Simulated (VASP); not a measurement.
# ThS (P6_3mc) in VASP: notebook, part 2 of 2

VASP 6.6.1. The steps go on from the part before.

### Step 4. Relaxation of shape and atoms at fixed volume, PBEsol

This run uses another cell than the first one, of 27.27 Å³/atom, 0.836 times its volume.

Contents of INCAR:

```
PREC = Accurate
ENCUT = 600
EDIFF = 1E-6
ISMEAR = 0
SIGMA = 0.05
LREAL = F
LASPH = T
NELM = 100
ALGO = Normal
ISIF = 4
LWAVE = F
LCHARG = F
GGA = PS
IBRION = 2
NSW = 60
EDIFFG = -0.01
```

Contents of KPOINTS:

```
Automatic mesh
0
Gamma
  10 10 4
```

Contents of POSCAR:

```
ThS
1.0
    3.7355436114      0.0000000000      0.0000000000
   -1.8677718057      3.2350756644      0.0000000000
    0.0000000000      0.0000000000      9.0260854487
Th S
2 2
Direct
    0.6666666667      0.3333333333     -0.0377392581
    0.3333333333      0.6666666667      0.4622607419
    0.6666666667      0.3333333333      0.6629392581
    0.3333333333      0.6666666667      0.1629392581
```

Potentials or basis: VASP PAW PBE potentials, release 64 (Th, S).

Started as:

```bash
> cat potpaw_PBE.64/Th/POTCAR potpaw_PBE.64/S/POTCAR > POTCAR
> mpirun -np 1 vasp_std > vasp.out
```

OUTCAR:

```text
PREC = Accurate
   ENCUT = 600
   EDIFF = 1E-6
   ISMEAR = 0
   LREAL = F
   LASPH = T
   NELM = 100
   ISIF = 4
   GGA = PS
   IBRION = 2
   NSW = 60
   EDIFFG = -0.01

 ion  position               nearest neighbor table
   1  0.667  0.333  0.962-   3 2.70   4 2.82   4 2.82   4 2.82
   2  0.333  0.667  0.462-   4 2.70   3 2.82   3 2.82   3 2.82
   3  0.667  0.333  0.663-   1 2.70   2 2.82   2 2.82   2 2.82
   4  0.333  0.667  0.163-   2 2.70   1 2.82   1 2.82   1 2.82

  LATTYP: Found a hexagonal cell.
 ALAT       =     3.7355436114
 C/A-ratio  =     2.4162709334

  Lattice vectors:

 A1 = (   3.7355436114,   0.0000000000,   0.0000000000)
 A2 = (  -1.8677718057,   3.2350756644,   0.0000000000)
 A3 = (   0.0000000000,   0.0000000000,   9.0260854487)

Analysis of symmetry for initial positions (statically):
=====================================================================
 Subroutine PRICEL returns:
 Original cell was already a primitive cell.

 Routine SETGRP: Setting up the symmetry group for a
 hexagonal supercell.

 Subroutine GETGRP returns: Found 12 space group operations
 (whereof  6 operations were pure point group operations)
 out of a pool of 24 trial point group operations.

The static configuration has the point symmetry C_3v.
 The point group associated with its full space group is C_6v.

Analysis of symmetry for dynamics (positions and initial velocities):
=====================================================================
 Subroutine PRICEL returns:
 Original cell was already a primitive cell.

 Routine SETGRP: Setting up the symmetry group for a
 hexagonal supercell.

 Subroutine GETGRP returns: Found 12 space group operations
 (whereof  6 operations were pure point group operations)
 out of a pool of 24 trial point group operations.

The dynamic configuration has the point symmetry C_3v.
 The point group associated with its full space group is C_6v.

 Subroutine INISYM returns: Found 12 space group operations
 (whereof  6 operations are pure point group operations),
 and found     1 'primitive' translations

----------------------------------------------------------------------------------------

                                     Primitive cell

  volume of cell :     109.0781

  direct lattice vectors                    reciprocal lattice vectors
     3.735543611  0.000000000  0.000000000     0.267698655  0.154555890  0.000000000
    -1.867771806  3.235075664  0.000000000     0.000000000  0.309111781  0.000000000
     0.000000000  0.000000000  9.026085449     0.000000000  0.000000000  0.110789999

  length of vectors
     3.735543611  3.735543611  9.026085449     0.309111781  0.309111781  0.110789999

  position of ions in fractional coordinates (direct lattice)
     0.666666667  0.333333333  0.962260742
     0.333333333  0.666666667  0.462260742
     0.666666667  0.333333333  0.662939258
     0.333333333  0.666666667  0.162939258

  ion indices of the primitive-cell ions
   primitive index   ion index
                 1           1
                 2           2
                 3           3
                 4           4

[... 29 lines left out ...]
  0.100000  0.000000  0.000000      6.000000
  0.200000  0.000000  0.000000      6.000000
  0.300000  0.000000  0.000000      6.000000
  0.400000 -0.000000  0.000000      6.000000
  0.500000  0.000000  0.000000      3.000000
[... 16 lines left out ...]
  0.300000  0.100000  0.250000     24.000000
  0.400000  0.100000  0.250000     24.000000
 [... further k-points ...]
   k-points           NKPTS =     42   k-points in BZ     NKDIM =     42   number of bands    NBANDS=     22
   number of dos      NEDOS =    301   number of ions     NIONS =      4
   total plane-waves  NPLWV =  64800
   dimension x,y,z NGX =    30 NGY =   30 NGZ =   72
   dimension x,y,z NGXF=    60 NGYF=   60 NGZF=  144
   ions per type =               2   2
   NGX,Y,Z   is equivalent  to a cutoff of  13.35, 13.35, 13.26 a.u.
   NGXF,Y,Z  is equivalent  to a cutoff of  26.70, 26.70, 26.52 a.u.
 SYSTEM =  unknown system
   PREC   = accura    normal or accurate (medium, high low for compatibility)
   ISTART =      0    job   : 0-new  1-cont  2-samecut
   ICHARG =      2    charge: 1-file 2-atom 10-const
   ISPIN  =      1    spin polarized calculation?
   LNONCOLLINEAR =      F non collinear calculations
   LSORBIT =      F    spin-orbit coupling
   LASPH  =      T    aspherical Exc in radial PAW
   ENCUT  =  600.0 eV  44.10 Ry    6.64 a.u.   7.46  7.46 18.03*2*pi/ulx,y,z
   NELM   =    100;   NELMIN=  2; NELMDL= -5     # of ELM steps
   EDIFF  = 0.1E-05   stopping-criterion for ELM
   LREAL  =      F    real-space projection
   EDIFFG = -.1E-01   stopping-criterion for IOM
   NSW    =     60    number of steps for IOM
   IBRION =      2    ionic relax: 0-MD 1-quasi-New 2-CG
   NFREE  =      1    steps in history (QN), initial steepest desc. (CG)
   ISIF   =      4    stress and relaxation
   ISYM   =      2    0-nonsym 1-usesym 2-fastsym
   POTIM  = 0.5000    time-step for ionic-motion
   TEBEG  =    0.0;   TEEND  =   0.0 temperature during run
   PSTRESS=    0.0 pullay stress
   NELECT =      36.0000    total number of electrons
   NUPDOWN=      -1.0000    fix difference up-down
   EMIN   =  10.00;   EMAX   =-10.00  energy-range for DOS
   EFERMI =   0.00;   METHOD = LEGACY
   ISMEAR =     0;   SIGMA  =   0.05  broadening in eV -4-tet -1-fermi 0-gaus
   EFERMI_NEDOS =   21; number of points for ismear=-14 and -15
   IALGO  =     38    algorithm
   IMIX   =      4    mixing-type and parameters
     AMIX     =   0.40;   BMIX     =  1.00
     AMIX_MAG =   1.60;   BMIX_MAG =  1.00
  volume/ion in A,a.u.               =      27.27       184.02
  Fermi-wavevector in a.u.,A,eV,Ry     =   1.131349  2.137939 17.414771  1.279950
  Thomas-Fermi vector in A             =   2.268047
   LORBIT       =      0    0 simple, 1 ext, 2 COOP (PROOUT), +10 PAW based schemes
   GGA     = PS    functional components
   LHFCALC =     F    Hartree Fock is set to
   AEXX    =    0.0000 exact exchange contribution
   IVDW    =     0    specifies the selected vdW correction
   LEPSILON=     F    determine dielectric tensor
   LRPA    =     F    only Hartree local field effects (RPA)
 conjugate gradient relaxation of ions
 non-spin polarized calculation
 Gauss-broadening in eV      SIGMA  =   0.05
  energy-cutoff  :      600.00
  volume of cell :      109.08
 maximum number of plane-waves:      3675
 NGX is ok and might be reduce to    30
   NGX = 15   NGY = 15   NGZ = 37

--------------------------------------- Ionic step        1  -------------------------------------------

 number of electron      35.9999999 magnetization

 Free energy of the ion-electron system (eV)
  ---------------------------------------------------
  ext. energy  EPLUGINS =         0.00000000
  ---------------------------------------------------
  free energy    TOTEN  =       -29.93371199 eV

  energy without entropy =      -29.92775823  energy(sigma->0) =      -29.93073511

------------------------ aborting loop because EDIFF is reached ----------------------------------------

  FORCE on cell =-STRESS in cart. coord.  units (eV):
  Direction    XX          YY          ZZ          XY          YZ          ZX
  --------------------------------------------------------------------------------------
  -------------------------------------------------------------------------------------
  Total        0.1933490      0.1933490      0.1207219     -0.0000000      0.0000000      0.0000000
  in kB        2.8399777      2.8399777      1.7732043     -0.0000000      0.0000000      0.0000000
  external PRESSURE =       2.4843865 kB  Pullay stress =       0.0000000 kB
[... 101 lines left out ...]
--------------------------------------- Ionic step        4  -------------------------------------------

 number of electron      35.9999999 magnetization

 Free energy of the ion-electron system (eV)
  ---------------------------------------------------
  ext. energy  EPLUGINS =         0.00000000
  ---------------------------------------------------
  free energy    TOTEN  =       -29.93417107 eV

  energy without entropy =      -29.92825562  energy(sigma->0) =      -29.93121334

 E-fermi :   6.6060     XC(G=0): -10.2363

 val. band max:        6.6013606123   @ k =   0.1000   0.1000   0.2500
 cond. band min:       6.6270696800   @ k =   0.3000   0.3000   0.0000
 fundamental gap:      0.0257090677
 Fermi energy:         6.6060336702

 k-point     1 :       0.0000    0.0000    0.0000
  band No.  band energies     occupation
      1     -33.3293      2.00000
      2     -33.3248      2.00000
      3     -12.2414      2.00000
      4     -11.6002      2.00000
      5     -10.6520      2.00000
      6     -10.6520      2.00000
[... 589 lines left out ...]
     21       7.8878      0.00000
     22       7.9701      0.00000

 [... further k-points ...]
[... 5 lines left out ...]
  --------------------------------------------------------------------------------------
  -------------------------------------------------------------------------------------
  Total        0.2592104      0.2592104      0.2678287      0.0000000      0.0000000     -0.0000000
  in kB        3.8073714      3.8073714      3.9339612      0.0000000      0.0000000     -0.0000000
  external PRESSURE =       3.8495680 kB  Pullay stress =       0.0000000 kB
[... 19 lines left out ...]
  FREE ENERGIE OF THE ION-ELECTRON SYSTEM (eV)
  ---------------------------------------------------
  free  energy   TOTEN  =       -29.9341710702 eV

  energy  without entropy=      -29.9282556179  energy(sigma->0) =      -29.93121334

 reached required accuracy - stopping structural energy minimisation
```

OSZICAR:

```text
N       E                     dE             d eps       ncg     rms          rms(c)
DAV:   1     0.414886381477E+03    0.41489E+03   -0.16468E+04  1848   0.167E+03
DAV:   2     0.349111845914E+02   -0.37998E+03   -0.37643E+03  2520   0.393E+02
DAV:   3    -0.274156012884E+02   -0.62327E+02   -0.61704E+02  2768   0.144E+02
DAV:   4    -0.321262244181E+02   -0.47106E+01   -0.46742E+01  3056   0.372E+01
[... 26 lines left out ...]
DAV:   2    -0.299342564329E+02    0.40072E-03   -0.16481E-03  2214   0.314E-01    0.541E-02
DAV:   3    -0.299341809137E+02    0.75519E-04   -0.39751E-04  2616   0.108E-01    0.423E-02
DAV:   4    -0.299341748430E+02    0.60707E-05   -0.30950E-05  2674   0.371E-02    0.281E-02
DAV:   5    -0.299341712302E+02    0.36128E-05   -0.97929E-06  2352   0.195E-02    0.130E-02
DAV:   6    -0.299341710702E+02    0.16005E-06   -0.14064E-06  1632   0.823E-03
   4 F= -.29934171E+02 E0= -.29931213E+02  d E =-.540796E-04
```

Wall time 5.8 min (1 thread of Intel Xeon Platinum 8259CL at 2.50GHz (Skylake/Cascade Lake), shared host); peak memory 0.33 GiB.

Results:

| Item | Value |
| --- | --- |
| Free energy | -29.9342 eV |
| Energy gained by relaxing | 0.1 meV/atom |
| Ionic steps | 4 |
| Pressure after relaxing | 0.4 GPa |
| Band gap on the k mesh | none (metal or under the smearing width) |

Step by step:
```
step  energy change (eV)  largest force (eV/Å)  pressure (GPa)  volume (Å³)
   1              0.0000                0.0588            0.25       109.08
   2             -0.0004                0.0021            0.32       109.08
   3             -0.0004                0.0054            0.33       109.08
   4             -0.0005                0.0009            0.38       109.08
```

Final structure:
```xyz
4
Lattice="3.7388 0.0000 0.0000 -1.8694 3.2379 0.0000 0.0000 0.0000 9.0104" Properties=species:S:1:pos:R:3 pbc="T T T"
Th    1.8694    1.0793    8.6738
Th    0.0000    2.1586    4.1686
S     1.8694    1.0793    5.9699
S     0.0000    2.1586    1.4647
```

Caveat: the PAW data sets were made with another functional, which shifts forces and pressure a little; spin-orbit coupling is left out, which moves the levels of the heavy elements.

### Step 5. Summary

| task | cell | k mesh | cutoff (eV) | gap on the mesh (eV) | pressure (GPa) |
| --- | --- | --- | --- | --- | --- |
| single point | P6_3mc, 32.63 Å³/atom | 6 × 6 × 4 | 520 | none | -4.1 |
| single point | P6_3mc, 27.27 Å³/atom | 10 × 10 × 4 | 520 | none | 0.4 |
| relaxation of shape and atoms at fixed volume | relaxed at fixed volume | 10 × 10 × 4 | 600 | none | 0.4 |

Alike in all rows: level PBEsol; potentials or basis VASP PAW PBE potentials, release 64 (Th, S); no spin polarisation; smearing gaussian 0.05 eV.

Caveats: the PAW data sets were made with another functional, which shifts forces and pressure a little; spin-orbit coupling is left out, which moves the levels of the heavy elements.

Total energies depend on the potentials used, so only differences within one code and one set of settings carry meaning.
